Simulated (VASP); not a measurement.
These are PBE GGA, VASP's PBE PAW potentials (set 64) (plane waves; VASP) values and carry that method's errors.

VASP input:

KPOINTS:
```
Automatic mesh
0
Gamma
  1 1 1
```

### INCAR
```
! general
SYSTEM =NSi62
PREC   =Normal
ENCUT  =400
LREAL  =Auto
LASPH  =T
ISYM   =0
NELECT =254.0

! electronic loop
EDIFF  =1E-5
NELM   =100
NELMIN =4
ALGO   =Fast

! smearing
ISMEAR =0
SIGMA  =0.05

! functional
GGA    =PE

! spin
ISPIN  =2
MAGMOM =63*0.0317
NUPDOWN=2

! ions
IBRION =2
NSW    =70
ISIF   =2
EDIFFG =-0.03

! output
LWAVE  =T
LCHARG =F
LORBIT =10
```

**POSCAR**
```
NSi62
1
   10.9370747000     0.0000000000     0.0000000000
    0.0000000000    10.9370747000     0.0000000000
   -0.0000000000    -0.0000000000    10.9370747000
Si N
62 1
Direct
  0.5000000000   0.0000000000   0.0000000000
  0.6250000000   0.1250000000   0.1250000000
  0.7500000000   0.2500000000   0.0000000000
  0.8750000000   0.3750000000   0.1250000000
  0.7500000000   0.0000000000   0.2500000000
  0.8750000000   0.1250000000   0.3750000000
  0.0000000000   0.0000000000   0.0000000000
  0.1250000000   0.1250000000   0.1250000000
  0.2500000000   0.2500000000   0.0000000000
  0.3750000000   0.3750000000   0.1250000000
  0.5000000000   0.5000000000   0.0000000000
  0.6250000000   0.6250000000   0.1250000000
  0.7500000000   0.7500000000   0.0000000000
  0.8750000000   0.8750000000   0.1250000000
  0.2500000000   0.0000000000   0.2500000000
  0.3750000000   0.1250000000   0.3750000000
  0.4970580000   0.2522200000   0.2492850000
  0.7493230000   0.5012370000   0.2502110000
  0.8750000000   0.6250000000   0.3750000000
  0.5000000000   0.0000000000   0.5000000000
  0.6250000000   0.1250000000   0.6250000000
  0.7482400000   0.2508520000   0.4975610000
  0.8750000000   0.3750000000   0.6250000000
  0.7500000000   0.0000000000   0.7500000000
  0.8750000000   0.1250000000   0.8750000000
  0.0000000000   0.5000000000   0.0000000000
  0.1250000000   0.6250000000   0.1250000000
  0.2500000000   0.7500000000   0.0000000000
  0.3750000000   0.8750000000   0.1250000000
  0.0000000000   0.2500000000   0.2500000000
  0.1250000000   0.3750000000   0.3750000000
  0.2500000000   0.5000000000   0.2500000000
  0.3750000000   0.6250000000   0.3750000000
  0.5000000000   0.7500000000   0.2500000000
  0.6250000000   0.8750000000   0.3750000000
  0.0000000000   0.0000000000   0.5000000000
  0.1250000000   0.1250000000   0.6250000000
  0.2500000000   0.2500000000   0.5000000000
  0.3750000000   0.3750000000   0.6250000000
  0.6250000000   0.6250000000   0.6250000000
  0.7500000000   0.7500000000   0.5000000000
  0.8750000000   0.8750000000   0.6250000000
  0.2500000000   0.0000000000   0.7500000000
  0.3750000000   0.1250000000   0.8750000000
  0.5000000000   0.2500000000   0.7500000000
  0.6250000000   0.3750000000   0.8750000000
  0.7500000000   0.5000000000   0.7500000000
  0.8750000000   0.6250000000   0.8750000000
  0.0000000000   0.7500000000   0.2500000000
  0.1250000000   0.8750000000   0.3750000000
  0.0000000000   0.5000000000   0.5000000000
  0.1250000000   0.6250000000   0.6250000000
  0.2500000000   0.7500000000   0.5000000000
  0.3750000000   0.8750000000   0.6250000000
  0.0000000000   0.2500000000   0.7500000000
  0.1250000000   0.3750000000   0.8750000000
  0.2500000000   0.5000000000   0.7500000000
  0.3750000000   0.6250000000   0.8750000000
  0.5000000000   0.7500000000   0.7500000000
  0.6250000000   0.8750000000   0.8750000000
  0.0000000000   0.7500000000   0.7500000000
  0.1250000000   0.8750000000   0.8750000000
  0.4975180000   0.5014650000   0.4966160000
```

POTCAR, in this order: Si N (PBE.64 set). Program: vasp_gam.

The cell is charged, with a uniform compensating background. NUPDOWN holds the total moment at 2 μB (a triplet), so this run alone doesn't show whether that is the ground state. The supercell is sampled at Γ alone, which is coarse: total energies, pressure and levels can be off, energies of defects by several tenths of an eV.

Question: Estimate the energy per atom (σ→0).

Answer: 
| Property | Result |
|---|---|
| energy per atom (σ→0) | -5.235 eV/atom |

OSZICAR:
```
...
RMM:   4    -0.329827759446E+03   -0.10858E-05   -0.14338E-05   392   0.913E-03
  30 F= -.32982776E+03 E0= -.32982333E+03  d E =-.859506E-03  mag=     2.0000
       N       E                     dE             d eps       ncg     rms          rms(c)
DAV:   1    -0.329828227040E+03   -0.46868E-03   -0.45329E-02   640   0.401E-01    0.811E-02
RMM:   2    -0.329828381333E+03   -0.15429E-03   -0.18560E-03   640   0.947E-02    0.372E-02
RMM:   3    -0.329828411348E+03   -0.30015E-04   -0.39195E-04   653   0.445E-02    0.205E-02
RMM:   4    -0.329828418187E+03   -0.68381E-05   -0.86678E-05   598   0.212E-02
  31 F= -.32982842E+03 E0= -.32982416E+03  d E =-.658741E-03  mag=     2.0000
```

The cell is a supercell with a defect, built from Si (diamond): N_Si-vac_Si, charge -1.
